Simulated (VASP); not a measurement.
```
CELL_PARAMETERS angstrom
      1.82500    -3.16099     0.00000
      1.82500     3.16099     0.00000
      0.00000     0.00000     3.87000
ATOMIC_POSITIONS crystal
  Li 0.33333 0.66667 0.00000
  Li 0.66667 0.33333 0.00000
  Li 0.00000 0.00000 0.50000
  N  0.00000 0.00000 0.00000
```

The base run (VASP): PBE GGA, plane waves, VASP's PBE PAW potentials (set 64). Settings: 520 eV cut-off, 6×6×5 Γ-centred mesh, Gaussian smearing of 0.050 eV, potentials Li_sv N.

One setting is varied; ΔE counts from the base run. The base run took about 8 core-seconds. The timings are rough (shared machines, no repeats); factors under 2 mean little.

Pressures at a finite cut-off, here 520 eV, hold a Pulay part, which wasn't tested here.

```csv
setting,cost over the base run,electronic steps,ΔE (meV/atom),pressure (GPa)
KPOINTS 3×3×2 Monkhorst-Pack mesh,about 1/3,15,-10.4,-0.62
KPOINTS 4×4×3 Monkhorst-Pack mesh,within a factor of 2,14,-1.3,-0.51
base run,reference,14,0.0,-0.50
KPOINTS 6×6×5 Monkhorst-Pack mesh,within a factor of 2,14,-0.1,-0.50
KPOINTS 8×8×7 Monkhorst-Pack mesh,?,14,0.0,-0.50
```

Q: Complete the blanks.

A: 
- KPOINTS 8×8×7 Monkhorst-Pack mesh, cost over the base run: about 3 times

Left out are runs that failed, have no time on record or changed the cell.

The compound is Li3N in the alpha structure. The cell was not relaxed at this level.
